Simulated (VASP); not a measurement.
All values below come from PBEsol GGA, VASP's PBE PAW potentials (set 64) (plane waves; VASP 6.6.1).

A VASP calculation is set up with these files.

**POSCAR**
```
HgSe
1.0
  0.0000000000   3.0689363485   3.0689363485
  3.0689363485   0.0000000000   3.0689363485
  3.0689363485   3.0689363485   0.0000000000
Hg Se
1 1
Direct
  0.0000000000   0.0000000000   0.0000000000
  0.2500000000   0.2500000000   0.2500000000
```

**INCAR**
```
# general
SYSTEM =HgSe
PREC   =Accurate
ENCUT  =400   # plane-wave cut-off (eV)
LREAL  =.FALSE.   # projection in real space or not
LASPH  =.TRUE.   # aspherical one-centre terms

# electronic loop
EDIFF  =1E-6   # SCF stop (eV)
NELM   =100   # most electronic steps
ALGO   =Normal   # blocked Davidson
LMAXMIX=6   # l cut-off of mixed one-centre charges

# smearing
ISMEAR =1   # Methfessel-Paxton
SIGMA  =0.1

# functional
GGA    =PS   # PBEsol

# ions
IBRION =2
NSW    =60   # most ionic steps
ISIF   =3
EDIFFG =-0.01   # ionic stop

# output
LWAVE  =.FALSE.
LCHARG =.FALSE.
```

KPOINTS:
```
Automatic mesh
0
Gamma
9 9 9
0 0 0
```

POTCAR, in this order: Hg Se (PBE.64 set). Program: vasp_std.

Output

**OUTCAR**
```
 ion  position               nearest neighbor table
   1  0.000  0.000  0.000-   2 2.66   2 2.66   2 2.66   2 2.66
   2  0.250  0.250  0.250-   1 2.66   1 2.66   1 2.66   1 2.66
  LATTYP: Found a face centered cubic cell.
 ALAT       =     6.1378726970
 Subroutine PRICEL returns:
 Original cell was already a primitive cell.
 Subroutine GETGRP returns: Found 24 space group operations
The static configuration has the point symmetry T_d .
The dynamic configuration has the point symmetry T_d .
 Subroutine INISYM returns: Found 24 space group operations
 Subroutine IBZKPT returns following result:
 Found     35 irreducible k-points:

 Following reciprocal coordinates:
            Coordinates               Weight
  0.000000  0.000000  0.000000      1.000000
  0.111111  0.000000  0.000000      8.000000
  0.222222  0.000000  0.000000      8.000000
  0.333333  0.000000  0.000000      8.000000
  0.444444  0.000000  0.000000      8.000000
  0.111111  0.111111  0.000000      6.000000
  0.222222  0.111111  0.000000     24.000000
  0.333333  0.111111  0.000000     24.000000
  0.444444  0.111111  0.000000     24.000000
 -0.444444  0.111111  0.000000     24.000000
 -0.333333  0.111111  0.000000     24.000000
 -0.222222  0.111111  0.000000     24.000000
 -0.111111  0.111111  0.000000     12.000000
  0.222222  0.222222  0.000000      6.000000
  0.333333  0.222222  0.000000     24.000000
  0.444444  0.222222  0.000000     24.000000
 -0.444444  0.222222  0.000000     24.000000
 -0.333333  0.222222  0.000000     24.000000
 -0.222222  0.222222  0.000000     12.000000
  0.333333  0.333333  0.000000      6.000000
  0.444444  0.333333  0.000000     24.000000
 -0.444444  0.333333  0.000000     24.000000
 -0.333333  0.333333  0.000000     12.000000
  0.444444  0.444444  0.000000      6.000000
...
```

OSZICAR:
```
       N       E                     dE             d eps       ncg     rms          rms(c)
DAV:   1     0.961916092764E+02    0.96192E+02   -0.75523E+03   918   0.990E+02
DAV:   2    -0.115651986633E+01   -0.97348E+02   -0.93237E+02  1060   0.257E+02
DAV:   3    -0.510191504761E+01   -0.39454E+01   -0.39307E+01  1075   0.526E+01
DAV:   4    -0.512070328283E+01   -0.18788E-01   -0.18787E-01  1020   0.375E+00
DAV:   5    -0.512080786953E+01   -0.10459E-03   -0.10459E-03  1030   0.263E-01    0.775E+00
DAV:   6    -0.482405427551E+01    0.29675E+00   -0.63529E-01  1197   0.125E+01    0.603E+00
DAV:   7    -0.481214996919E+01    0.11904E-01   -0.13238E-01   970   0.303E+00    0.272E+00
DAV:   8    -0.480979439011E+01    0.23556E-02   -0.17330E-02   955   0.191E+00    0.214E-01
DAV:   9    -0.480947993020E+01    0.31446E-03   -0.22448E-03  1025   0.763E-01    0.682E-02
DAV:  10    -0.480946893595E+01    0.10994E-04   -0.16527E-04   965   0.168E-01    0.304E-02
DAV:  11    -0.480947577763E+01   -0.68417E-05   -0.46112E-05   960   0.873E-02    0.210E-02
DAV:  12    -0.480947419506E+01    0.15826E-05   -0.83694E-06   990   0.422E-02    0.623E-03
DAV:  13    -0.480947423362E+01   -0.38563E-07   -0.72674E-07   460   0.646E-03
   1 F= -.48094742E+01 E0= -.48095684E+01  d E =-.480947E+01
       N       E                     dE             d eps       ncg     rms          rms(c)
DAV:   1    -0.481199494407E+01   -0.25207E-02   -0.50686E-02   960   0.288E+00    0.373E-01
DAV:   2    -0.480980632151E+01    0.21886E-02   -0.52836E-03   945   0.113E+00    0.134E-01
DAV:   3    -0.480957051330E+01    0.23581E-03   -0.68630E-04   945   0.281E-01    0.132E-01
DAV:   4    -0.480954264991E+01    0.27863E-04   -0.59604E-05   950   0.746E-02    0.123E-02
DAV:   5    -0.480953956596E+01    0.30839E-05   -0.23443E-05   980   0.750E-02    0.996E-03
DAV:   6    -0.480953909494E+01    0.47102E-06   -0.37430E-06   885   0.288E-02
   2 F= -.48095391E+01 E0= -.48096337E+01  d E =-.648613E-04
```

**OUTCAR**
```
------------------------ aborting loop because EDIFF is reached ----------------------------------------
  FORCE on cell =-STRESS in cart. coord.  units (eV):
  Direction    XX          YY          ZZ          XY          YZ          ZX
  --------------------------------------------------------------------------------------
  Total       -0.0198602     -0.0198602     -0.0198602     -0.0000000      0.0000000      0.0000000
  in kB       -0.5482783     -0.5482783     -0.5482783     -0.0000000      0.0000000      0.0000000
  external PRESSURE =      -0.5482783 kB  Pullay stress =       0.0000000 kB
  volume of cell :       58.04
      direct lattice vectors                 reciprocal lattice vectors
     0.000000000  3.072942526  3.072942526    -0.162710495  0.162710495  0.162710495
     3.072942526  0.000000000  3.072942526     0.162710495 -0.162710495  0.162710495
     3.072942526  3.072942526  0.000000000     0.162710495  0.162710495 -0.162710495
  FREE ENERGIE OF THE ION-ELECTRON SYSTEM (eV)
  ---------------------------------------------------
  free  energy   TOTEN  =        -4.8095390949 eV

  energy  without entropy=       -4.8098229680  energy(sigma->0) =       -4.80963372

 reached required accuracy - stopping structural energy minimisation
```
(Selected blocks of OUTCAR.)

### CONTCAR
```
HgSe
   1.00000000000000
     0.0000000000000000    3.0729425259507606    3.0729425259507606
     3.0729425259507606    0.0000000000000000    3.0729425259507606
     3.0729425259507606    3.0729425259507606    0.0000000000000000
  Hg              Se
     1     1
Direct
     0.0000000000000000    1.0000000000000000    0.0000000000000000
     0.2500000000000000    0.2500000000000000    0.2500000000000000
```

The structure was generated: HgSe was put into the zinc blende type (F-43m), which need not be its known phase. This run relaxes it. Symmetry was kept, so distortions that lower it aren't found. The start is the result of an earlier pass.
